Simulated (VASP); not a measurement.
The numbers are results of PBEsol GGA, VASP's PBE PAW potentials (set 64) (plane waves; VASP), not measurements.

VASP input:

### KPOINTS
```
Automatic
0
Gamma
5 5 5
```

File POSCAR:
```
ZnAl2O4
1
    0.0000000000     4.0488894494     4.0488894494
    4.0488894494     0.0000000000     4.0488894494
    4.0488894494     4.0488894494     0.0000000000
Al Zn O
4 2 8
Direct
  0.6250000000   0.1250000000   0.6250000000
  0.1250000000   0.6250000000   0.6250000000
  0.6250000000   0.6250000000   0.1250000000
  0.6250000000   0.6250000000   0.6250000000
  0.0000000000   0.0000000000   0.0000000000
  0.2500000000   0.2500000000   0.2500000000
  0.3890188220   0.8329435339   0.3890188220
  0.4170564661   0.8609811780   0.8609811780
  0.3890188220   0.3890188220   0.8329435339
  0.8609811780   0.4170564661   0.8609811780
  0.3890188220   0.3890188220   0.3890188220
  0.8609811780   0.8609811780   0.8609811780
  0.8329435339   0.3890188220   0.3890188220
  0.8609811780   0.8609811780   0.4170564661
```

INCAR:
```
! general
SYSTEM  = ZnAl2O4
PREC    = Accurate
ENCUT   = 520
LREAL   = Auto
LASPH   = .TRUE.

! electronic loop
EDIFF   = 1E-7
NELM    = 100
ALGO    = Normal
LMAXMIX = 4

! smearing
ISMEAR  = -5

! functional
GGA     = PS

! ions
ISIF    = 2

! output
LWAVE   = .FALSE.
LCHARG  = .TRUE.
LORBIT  = 11
NEDOS   = 601
```

POTCAR, in this order: Al Zn O (PBE.64 set). Program: vasp_std.

What VASP printed:

OSZICAR:
```
       N       E                     dE             d eps       ncg     rms          rms(c)
DAV:   1     0.947774310319E+03    0.94777E+03   -0.40536E+04  1000   0.195E+03
DAV:   2     0.153288670038E+02   -0.93245E+03   -0.89549E+03  1144   0.502E+02
DAV:   3    -0.105718596275E+03   -0.12105E+03   -0.11992E+03  1106   0.192E+02
DAV:   4    -0.110309622378E+03   -0.45910E+01   -0.45721E+01  1192   0.394E+01
DAV:   5    -0.110404180520E+03   -0.94558E-01   -0.94424E-01  1224   0.595E+00    0.218E+01
DAV:   6    -0.986414207441E+02    0.11763E+02   -0.41160E+01  1416   0.663E+01    0.110E+01
DAV:   7    -0.990421093734E+02   -0.40069E+00   -0.96527E+00  1068   0.145E+01    0.750E+00
DAV:   8    -0.990319369383E+02    0.10172E-01   -0.17964E+00  1532   0.229E+01    0.168E+00
DAV:   9    -0.989462560055E+02    0.85681E-01   -0.38926E-01  1528   0.190E+01    0.618E-01
DAV:  10    -0.989569228858E+02   -0.10667E-01   -0.18744E-01  1486   0.389E+00    0.484E-01
DAV:  11    -0.989537818138E+02    0.31411E-02   -0.35892E-02  1552   0.389E+00    0.842E-02
DAV:  12    -0.989546660478E+02   -0.88423E-03   -0.76727E-03  1158   0.454E-01    0.135E-01
DAV:  13    -0.989544071059E+02    0.25894E-03   -0.63825E-04  1528   0.246E-01    0.489E-02
DAV:  14    -0.989543617751E+02    0.45331E-04   -0.35852E-04  1630   0.308E-01    0.134E-02
DAV:  15    -0.989543665307E+02   -0.47557E-05   -0.80932E-05  1336   0.604E-02    0.125E-02
DAV:  16    -0.989543647470E+02    0.17837E-05   -0.40814E-06  1150   0.122E-02    0.804E-03
DAV:  17    -0.989543636638E+02    0.10832E-05   -0.32514E-06  1160   0.899E-03    0.233E-03
DAV:  18    -0.989543636378E+02    0.26051E-07   -0.19310E-06  1414   0.886E-03    0.251E-03
DAV:  19    -0.989543634755E+02    0.16233E-06   -0.44887E-07   928   0.337E-03    0.404E-04
DAV:  20    -0.989543634849E+02   -0.94915E-08   -0.28439E-08   558   0.118E-03
   1 F= -.98954363E+02 E0= -.98954363E+02  d E =0.000000E+00
```

OUTCAR:
```
------------------------ aborting loop because EDIFF is reached ----------------------------------------
  FORCE on cell =-STRESS in cart. coord.  units (eV):
  Direction    XX          YY          ZZ          XY          YZ          ZX
  --------------------------------------------------------------------------------------
  Total       -0.0095712     -0.0095712     -0.0095712      0.0000000      0.0000000     -0.0000000
  in kB       -0.1155157     -0.1155157     -0.1155157      0.0000000      0.0000000     -0.0000000
  external PRESSURE =      -0.1155157 kB  Pullay stress =       0.0000000 kB
  volume of cell :      132.75
      direct lattice vectors                 reciprocal lattice vectors
     0.000000000  4.048889449  4.048889449    -0.123490652  0.123490652  0.123490652
     4.048889449  0.000000000  4.048889449     0.123490652 -0.123490652  0.123490652
     4.048889449  4.048889449  0.000000000     0.123490652  0.123490652 -0.123490652
 POSITION                                       TOTAL-FORCE (eV/Angst)
 -----------------------------------------------------------------------------------
      3.03667      5.06111      3.03667        -0.000000      0.000000      0.000000
      5.06111      3.03667      3.03667        -0.000000     -0.000000      0.000000
      3.03667      3.03667      5.06111        -0.000000      0.000000      0.000000
      5.06111      5.06111      5.06111         0.000000      0.000000      0.000000
      0.00000      0.00000      0.00000        -0.000000     -0.000000      0.000000
      2.02444      2.02444      2.02444         0.000000      0.000000      0.000000
      4.94759      3.15019      4.94759        -0.007106      0.007106     -0.007106
      6.97204      5.17463      5.17463        -0.007106      0.007106      0.007106
      4.94759      4.94759      3.15019        -0.007106     -0.007106      0.007106
      5.17463      6.97204      5.17463         0.007106     -0.007106      0.007106
      3.15019      3.15019      3.15019         0.007106      0.007106      0.007106
      6.97204      6.97204      6.97204        -0.007106     -0.007106     -0.007106
      3.15019      4.94759      4.94759         0.007106     -0.007106     -0.007106
      5.17463      5.17463      6.97204         0.007106      0.007106     -0.007106
 -----------------------------------------------------------------------------------
    total drift:                               -0.000000     -0.000000      0.000000
  FREE ENERGIE OF THE ION-ELECTRON SYSTEM (eV)
  ---------------------------------------------------
  free  energy   TOTEN  =       -98.9543634849 eV

  energy  without entropy=      -98.9543634849  energy(sigma->0) =      -98.95436348

 total charge

# of ion       s       p       d       tot
------------------------------------------
    1        0.313   0.401   0.000   0.714
    2        0.313   0.401   0.000   0.714
    3        0.313   0.401   0.000   0.714
    4        0.313   0.401   0.000   0.714
    5        0.456   0.521   9.913  10.890
    6        0.456   0.521   9.913  10.890
    7        1.542   3.578   0.000   5.120
    8        1.542   3.578   0.000   5.120
    9        1.542   3.578   0.000   5.120
   10        1.542   3.578   0.000   5.120
   11        1.542   3.578   0.000   5.120
   12        1.542   3.578   0.000   5.120
   13        1.542   3.578   0.000   5.120
   14        1.542   3.578   0.000   5.120
--------------------------------------------------
tot         14.501  31.271  19.826  65.598
```
(Selected blocks of OUTCAR.)

### OUTCAR
```
 val. band max:        4.1716862230   @ k =   0.0000   0.0000   0.0000

 cond. band min:       8.1384425845   @ k =   0.0000   0.0000   0.0000


 Fermi energy:         4.1929755139

 k-point     1 :       0.0000    0.0000    0.0000
  band No.  band energies     occupation
      1     -14.8435      2.00000
      2     -13.3361      2.00000
      3     -12.7455      2.00000
      4     -12.7455      2.00000
      5     -12.7455      2.00000
      6     -12.3786      2.00000
      7     -12.3786      2.00000
      8     -12.3786      2.00000
      9      -2.5777      2.00000
     10      -2.0054      2.00000
     11      -2.0054      2.00000
     12      -2.0054      2.00000
     13      -1.8364      2.00000
     14      -1.5891      2.00000
     15      -1.5891      2.00000
     16      -0.2138      2.00000
     17      -0.2138      2.00000
     18      -0.2138      2.00000
     19      -0.2104      2.00000
     20      -0.2104      2.00000
     21      -0.2104      2.00000
     22       0.2506      2.00000
     23       0.2506      2.00000
     24       1.0211      2.00000
     25       1.0211      2.00000
     26       1.8106      2.00000
     27       1.8106      2.00000
     28       1.8106      2.00000
     29       2.1766      2.00000
     30       2.1766      2.00000
     31       2.1766      2.00000
     32       2.8402      2.00000
     33       2.8402      2.00000
     34       3.1608      2.00000
     35       3.1608      2.00000
     36       3.1608      2.00000
     37       3.6639      2.00000
     38       3.6639      2.00000
     39       3.6639      2.00000
     40       4.1717      2.00000
     41       4.1717      2.00000
     42       4.1717      2.00000
     43       8.1384      0.00000
     44      11.3652      0.00000
     45      11.8710      0.00000
     46      11.8710      0.00000
     47      11.8710      0.00000
     48      12.4931      0.00000
     49      12.4931      0.00000
     50      12.4932      0.00000

...
```

The compound is ZnAl2O4 in the spinel structure. It was relaxed first.
